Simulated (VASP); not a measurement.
# Pd9C8 (an interface model) in VASP: single point with PBEsol

Aim: the single point of Pd9C8 (an interface model) with PBEsol.

Everything below comes from runs of VASP 6.6.1. Logs are shortened: lines on timing, memory, paths and dates and some standing lists are left out, and cuts for length are marked.

### 1 The crystal as given

The cell holds a interface, 17 atoms: a = 4.917 Å, b = 4.917 Å, c = 21.674 Å, α = 90.00°, β = 90.00°, γ = 120.00°.

The cell was built by a generator and needn't be a form met in nature.

### 2 Single point, PBEsol

INCAR

```
PREC = Accurate
ENCUT = 520
EDIFF = 1E-6
ISMEAR = 1
SIGMA = 0.1
LREAL = Auto
LASPH = True
NELM = 100
ALGO = Fast
ISIF = 2
LWAVE = False
LCHARG = False
LDIPOL = True
IDIPOL = 3
DIPOL = 0.5 0.5 0.523
GGA = PS
NBANDS = 75
```

KPOINTS

```
regular mesh
0
Gamma
  9 9 1
```

POSCAR

```
Pd9C8
1.0
    4.9173767365      0.0000000000      0.0000000000
   -2.4586883682      4.2585731738      0.0000000000
    0.0000000000      0.0000000000     21.6742417942
Pd C
9 8
Direct
    0.3333330000      0.6666666667      0.3229640080
    0.0000003333      0.0000003333      0.3229640080
    0.6666666667      0.3333330000      0.3229640080
    0.3272818106      0.3272818106      0.4222373467
    0.0060515227      0.6666666667      0.4222373467
    0.6666666667      0.0060515227      0.4222373467
    0.3333333333      0.0000000000      0.5254782051
    0.0000000000      0.3333333333      0.5254782051
    0.6666666667      0.6666666667      0.5179137602
    0.8327999643     -0.0009291261      0.6364337611
    0.8329375762      0.5005333690      0.6364337611
    0.3333333333      0.0000000000      0.6342738777
    0.3342624595      0.5003957571      0.6364337611
   -0.0009291261      0.8327999643      0.6364337611
    0.0000000000      0.3333333333      0.6342738777
    0.5005333690      0.8329375762      0.6364337611
    0.5003957571      0.3342624595      0.6364337611
```

Potentials or basis: VASP PAW PBE potentials, release 64 (Pd, C).

The run is started by

```console
$ cat potpaw_PBE.64/Pd/POTCAR potpaw_PBE.64/C/POTCAR > POTCAR
$ mpirun -np 1 vasp_std > vasp.out
```

OUTCAR:

```text
PREC = Accurate
   ENCUT = 520
   EDIFF = 1E-6
   ISMEAR = 1
   LREAL = Auto
   LASPH = True
   NELM = 100
   ISIF = 2
   GGA = PS

 ion  position               nearest neighbor table
   1  0.333  0.667  0.323-   5 2.69   6 2.71   4 2.71   2 2.84   3 2.84   3 2.84   2 2.84   2 2.84
                             3 2.84
   2  0.000  0.000  0.323-   4 2.69   5 2.71   6 2.71   1 2.84   3 2.84   1 2.84   3 2.84   3 2.84
                             1 2.84
   3  0.667  0.333  0.323-   6 2.69   5 2.71   4 2.71   2 2.84   1 2.84   1 2.84   2 2.84   2 2.84
                             1 2.84
   4  0.327  0.327  0.422-   9 2.66   2 2.69   1 2.71   3 2.71   7 2.77   8 2.77   5 2.81   6 2.81
                             5 2.81   6 2.81   6 2.89   5 2.89
   5  0.006  0.667  0.422-   9 2.66   1 2.69   2 2.71   3 2.71   7 2.77   8 2.77   4 2.81   4 2.81
                             6 2.81   6 2.81   6 2.89   4 2.89
   6  0.667  0.006  0.422-   9 2.66   3 2.69   2 2.71   1 2.71   8 2.77   7 2.77   4 2.81   4 2.81
                             5 2.81   5 2.81   5 2.89   4 2.89
   7  0.333  0.000  0.525-  12 2.36   4 2.77   5 2.77   6 2.77   8 2.84   8 2.84   8 2.84   9 2.84
                             9 2.84   9 2.84
   8  0.000  0.333  0.525-  15 2.36   4 2.77   6 2.77   5 2.77   7 2.84   7 2.84   7 2.84   9 2.84
                             9 2.84   9 2.84
   9  0.667  0.667  0.518-   6 2.66   5 2.66   4 2.66   8 2.84   7 2.84   7 2.84   8 2.84   7 2.84
                             8 2.84
  10  0.833  0.999  0.636-  16 1.41  14 1.42  15 1.42
  11  0.833  0.501  0.636-  14 1.41  17 1.42  15 1.42
  12  0.333  0.000  0.634-  14 1.42  16 1.42  17 1.42   7 2.36
  13  0.334  0.500  0.636-  17 1.41  16 1.42  15 1.42
  14  0.999  0.833  0.636-  11 1.41  10 1.42  12 1.42
  15  0.000  0.333  0.634-  10 1.42  11 1.42  13 1.42   8 2.36
  16  0.501  0.833  0.636-  10 1.41  13 1.42  12 1.42
  17  0.500  0.334  0.636-  13 1.41  11 1.42  12 1.42

  LATTYP: Found a hexagonal cell.
 ALAT       =     4.9173767365
 C/A-ratio  =     4.4076838029

  Lattice vectors:

 A1 = (   4.9173767365,   0.0000000000,   0.0000000000)
 A2 = (  -2.4586883682,   4.2585731738,   0.0000000000)
 A3 = (   0.0000000000,   0.0000000000,  21.6742417942)

Analysis of symmetry for initial positions (statically):
=====================================================================
 Subroutine PRICEL returns:
 Original cell was already a primitive cell.

 Routine SETGRP: Setting up the symmetry group for a
 hexagonal supercell.

 Subroutine GETGRP returns: Found  6 space group operations
 (whereof  2 operations were pure point group operations)
 out of a pool of 24 trial point group operations.

The static configuration has the point symmetry C_1h.
 The point group associated with its full space group is C_3v.

Analysis of symmetry for dynamics (positions and initial velocities):
=====================================================================
 Subroutine PRICEL returns:
 Original cell was already a primitive cell.

 Routine SETGRP: Setting up the symmetry group for a
 hexagonal supercell.

 Subroutine GETGRP returns: Found  6 space group operations
 (whereof  2 operations were pure point group operations)
 out of a pool of 24 trial point group operations.

The dynamic configuration has the point symmetry C_1h.
 The point group associated with its full space group is C_3v.

 Subroutine INISYM returns: Found  6 space group operations
 (whereof  2 operations are pure point group operations),
 and found     1 'primitive' translations

----------------------------------------------------------------------------------------

                                     Primitive cell

  volume of cell :     453.8805

  direct lattice vectors                    reciprocal lattice vectors
     4.917376736  0.000000000  0.000000000     0.203360461  0.117410217  0.000000000
    -2.458688368  4.258573174  0.000000000     0.000000000  0.234820434  0.000000000
     0.000000000  0.000000000 21.674241794     0.000000000  0.000000000  0.046137715

  length of vectors
     4.917376736  4.917376736 21.674241794     0.234820434  0.234820434  0.046137715

  position of ions in fractional coordinates (direct lattice)
     0.333333000  0.666666667  0.322964008
     0.000000333  0.000000333  0.322964008
     0.666666667  0.333333000  0.322964008
     0.327281811  0.327281811  0.422237347
     0.006051523  0.666666667  0.422237347
     0.666666667  0.006051523  0.422237347
[... 9 lines left out ...]
     0.500533369  0.832937576  0.636433761
     0.500395757  0.334262460  0.636433761

  ion indices of the primitive-cell ions
   primitive index   ion index
                 1           1
                 2           2
                 3           3
                 4           4
                 5           5
                 6           6
[... 9 lines left out ...]
                16          16
                17          17

----------------------------------------------------------------------------------------

 KPOINTS: regular mesh

Automatic generation of k-mesh.
 Grid dimensions read from file:
 generate k-points for:    9    9    1

 Generating k-lattice:

  Cartesian coordinates                     Fractional coordinates (reciprocal lattice)
     0.022595607  0.013045580  0.000000000     0.111111111 -0.000000000  0.000000000
     0.000000000  0.026091159  0.000000000     0.000000000  0.111111111  0.000000000
     0.000000000  0.000000000  0.046137715     0.000000000  0.000000000  1.000000000

  Length of vectors
     0.026091159  0.026091159  0.046137715

  Shift w.r.t. Gamma in fractional coordinates (k-lattice)
     0.000000000  0.000000000  0.000000000

 Subroutine IBZKPT returns following result:
 ===========================================

 Found     12 irreducible k-points:

 Following reciprocal coordinates:
            Coordinates               Weight
  0.000000  0.000000  0.000000      1.000000
  0.111111  0.000000  0.000000      6.000000
  0.222222  0.000000  0.000000      6.000000
  0.333333  0.000000  0.000000      6.000000
  0.444444  0.000000  0.000000      6.000000
  0.111111  0.111111  0.000000      6.000000
  0.222222  0.111111  0.000000     12.000000
  0.333333  0.111111  0.000000     12.000000
  0.444444  0.111111  0.000000      6.000000
  0.222222  0.222222  0.000000      6.000000
  0.333333  0.222222  0.000000     12.000000
  0.333333  0.333333  0.000000      2.000000
   k-points           NKPTS =     12   k-points in BZ     NKDIM =     12   number of bands    NBANDS=     75
   number of dos      NEDOS =    301   number of ions     NIONS =     17
   total plane-waves  NPLWV = 259200
   dimension x,y,z NGX =    40 NGY =   40 NGZ =  162
   dimension x,y,z NGXF=    80 NGYF=   80 NGZF=  324
   ions per type =               9   8
   NGX,Y,Z   is equivalent  to a cutoff of  13.52, 13.52, 12.43 a.u.
   NGXF,Y,Z  is equivalent  to a cutoff of  27.05, 27.05, 24.85 a.u.
 SYSTEM =  unknown system
   PREC   = accura    normal or accurate (medium, high low for compatibility)
   ISTART =      0    job   : 0-new  1-cont  2-samecut
   ICHARG =      2    charge: 1-file 2-atom 10-const
   ISPIN  =      1    spin polarized calculation?
   LNONCOLLINEAR =      F non collinear calculations
   LSORBIT =      F    spin-orbit coupling
   LASPH  =      T    aspherical Exc in radial PAW
   ENCUT  =  520.0 eV  38.22 Ry    6.18 a.u.   9.14  9.14 40.30*2*pi/ulx,y,z
   NELM   =    100;   NELMIN=  2; NELMDL= -5     # of ELM steps
   EDIFF  = 0.1E-05   stopping-criterion for ELM
   LREAL  =      T    real-space projection
   EDIFFG = 0.1E-04   stopping-criterion for IOM
   NSW    =      0    number of steps for IOM
   IBRION =     -1    ionic relax: 0-MD 1-quasi-New 2-CG
   NFREE  =      0    steps in history (QN), initial steepest desc. (CG)
   ISIF   =      2    stress and relaxation
   ISYM   =      2    0-nonsym 1-usesym 2-fastsym
   POTIM  = 0.5000    time-step for ionic-motion
   TEBEG  =    0.0;   TEEND  =   0.0 temperature during run
   PSTRESS=    0.0 pullay stress
   NELECT =     122.0000    total number of electrons
   NUPDOWN=      -1.0000    fix difference up-down
   EMIN   =  10.00;   EMAX   =-10.00  energy-range for DOS
   EFERMI =   0.00;   METHOD = LEGACY
   ISMEAR =     1;   SIGMA  =   0.10  broadening in eV -4-tet -1-fermi 0-gaus
   EFERMI_NEDOS =   21; number of points for ismear=-14 and -15
   IALGO  =     68    algorithm
   IMIX   =      4    mixing-type and parameters
     AMIX     =   0.40;   BMIX     =  1.00
     AMIX_MAG =   1.60;   BMIX_MAG =  1.00
  volume/ion in A,a.u.               =      26.70       180.17
  Fermi-wavevector in a.u.,A,eV,Ry     =   1.056528  1.996548 15.187517  1.116251
  Thomas-Fermi vector in A             =   2.191767
   LORBIT       =      0    0 simple, 1 ext, 2 COOP (PROOUT), +10 PAW based schemes
   GGA     = PS    functional components
   LHFCALC =     F    Hartree Fock is set to
   AEXX    =    0.0000 exact exchange contribution
   IVDW    =     0    specifies the selected vdW correction
   LEPSILON=     F    determine dielectric tensor
   LRPA    =     F    only Hartree local field effects (RPA)
 non-spin polarized calculation
 RMM-DIIS sequential band-by-band and
 Methfessel and Paxton  Order N= 1 SIGMA  =   0.10
  energy-cutoff  :      520.00
  volume of cell :      453.88
 maximum number of plane-waves:     12262
 NGX is ok and might be reduce to    40
   NGX = 19   NGY = 19   NGZ = 81

 dipolmoment           0.000000      0.000000      0.069990 electrons x Angstroem

 number of electron     122.0000004 magnetization

 dipolmoment           0.000000      0.000000     -0.152923 electrons x Angstroem

 Free energy of the ion-electron system (eV)
  ---------------------------------------------------
  ext. energy  EPLUGINS =         0.00000000
  ---------------------------------------------------
  free energy    TOTEN  =      -126.04926188 eV

  energy without entropy =     -126.03471383  energy(sigma->0) =     -126.04441253

 E-fermi :   1.0852     XC(G=0):  -6.1242

 val. band max:        1.0778402772   @ k =   0.2222   0.0000   0.0000
 cond. band min:       1.1009120290   @ k =   0.2222   0.1111   0.0000
 fundamental gap:      0.0230717518
 Fermi energy:         1.0851779744

 k-point     1 :       0.0000    0.0000    0.0000
  band No.  band energies     occupation
      1     -19.0550      2.00000
      2     -13.7589      2.00000
      3     -13.7085      2.00000
      4     -13.7085      2.00000
      5     -12.8315      2.00000
      6     -12.7418      2.00000
[... 65 lines left out ...]
     72       7.2889      0.00000
     73       7.8538      0.00000

 k-point     2 :       0.1111    0.0000    0.0000
  band No.  band energies     occupation
      1     -18.9814      2.00000
      2     -14.5167      2.00000
      3     -13.9865      2.00000
      4     -13.9470      2.00000
      5     -12.4363      2.00000
      6     -12.3816      2.00000
[... 65 lines left out ...]
     72       6.4312      0.00000
     73       6.7342      0.00000

 k-point     3 :       0.2222    0.0000    0.0000
  band No.  band energies     occupation
      1     -18.7609      2.00000
      2     -15.5316      2.00000
      3     -14.3392      2.00000
      4     -14.2960      2.00000
      5     -11.7245      2.00000
      6     -11.6754      2.00000
[... 673 lines left out ...]
     72       5.7665      0.00000
     73       6.3940      0.00000

 k-point    12 :       0.3333    0.3333    0.0000
  band No.  band energies     occupation
      1     -17.0963      2.00000
      2     -17.0871      2.00000
      3     -17.0871      2.00000
      4     -12.0392      2.00000
      5     -12.0392      2.00000
      6     -10.1318      2.00000
[... 65 lines left out ...]
     72       6.8842      0.00000
     73       6.8931      0.00000
 [bands above 73 left out]

------------------------ aborting loop because EDIFF is reached ----------------------------------------

 vacuum level on the upper side and lower side of the slab       (xc-potential included)        -0.851         0.406

  FORCE on cell =-STRESS in cart. coord.  units (eV):
  Direction    XX          YY          ZZ          XY          YZ          ZX
  --------------------------------------------------------------------------------------
  -------------------------------------------------------------------------------------
  Total       -7.8288044     -7.8288044     -0.1081781     -0.0000000      0.0000000      0.0000000
  in kB      -27.6353210    -27.6353210     -0.3818636     -0.0000000      0.0000000      0.0000000
  external PRESSURE =     -18.5508352 kB  Pullay stress =       0.0000000 kB

 VOLUME and BASIS-vectors are now :
 -----------------------------------------------------------------------------
  energy-cutoff  :      520.00
  volume of cell :      453.88
      direct lattice vectors                 reciprocal lattice vectors
     4.917376736  0.000000000  0.000000000     0.203360461  0.117410217  0.000000000
    -2.458688368  4.258573174  0.000000000     0.000000000  0.234820434  0.000000000
     0.000000000  0.000000000 21.674241794     0.000000000  0.000000000  0.046137715

 POSITION                                       TOTAL-FORCE (eV/Angst)
 -----------------------------------------------------------------------------------
     -0.00000      2.83905      7.00000        -0.013187     -0.000000      0.009236
      0.00000      0.00000      7.00000         0.006594      0.011421      0.009236
      2.45869      1.41952      7.00000         0.006594     -0.011421      0.009236
      0.80468      1.39375      9.15167        -0.000625     -0.001082     -0.007237
     -1.60937      2.83905      9.15167         0.001250      0.000000     -0.007237
      3.26337      0.02577      9.15167        -0.000625      0.001082     -0.007237
[... 9 lines left out ...]
      0.41338      3.54713     13.79422        -0.001255      0.001345      0.005063
      1.63879      1.42348     13.79422        -0.000537     -0.001759      0.005063
 -----------------------------------------------------------------------------------
    total drift:                               -0.000026     -0.000045     -0.024117

  FREE ENERGIE OF THE ION-ELECTRON SYSTEM (eV)
  ---------------------------------------------------
  free  energy   TOTEN  =      -126.0492618791 eV

  energy  without entropy=     -126.0347138291  energy(sigma->0) =     -126.04441253

 vacuum level on the upper side and lower side of the slab         4.849         6.137
```

Wall time 16 min (1 thread of Intel Xeon 6975P-C (Granite Rapids), shared host); peak memory 0.69 GiB.

Results:

```
Free energy            : -126.0493 eV
Largest force          : 0.018 eV/Å
Band gap on the k mesh : none (metal or under the smearing width)
```

Forces in eV/Å, atoms in the order of the input:
```
Pd  -0.013  0.000  0.009
Pd   0.007  0.011  0.009
Pd   0.007 -0.011  0.009
Pd  -0.001 -0.001 -0.007
Pd   0.001  0.000 -0.007
Pd  -0.001  0.001 -0.007
Pd   0.000  0.000 -0.005
Pd   0.000  0.000 -0.005
Pd   0.000  0.000 -0.018
C   -0.001  0.002  0.005
C    0.002  0.000  0.005
C    0.000  0.000 -0.004
C   -0.001 -0.001  0.005
C    0.002  0.000  0.005
C    0.000  0.000 -0.004
C   -0.001  0.001  0.005
C   -0.001 -0.002  0.005
```

Levels at points of the mesh, in eV from the Fermi level:
```tsv
k point	band 58	band 59	band 60	band 61	band 62	band 63	band 64	band 65
(0.00, 0.00, 0.00)	-0.33	-0.17	-0.17	-0.07	-0.07	-0.07	0.67	1.35
```

Caveat: the PAW data sets were made with another functional, which shifts forces and pressure a little.
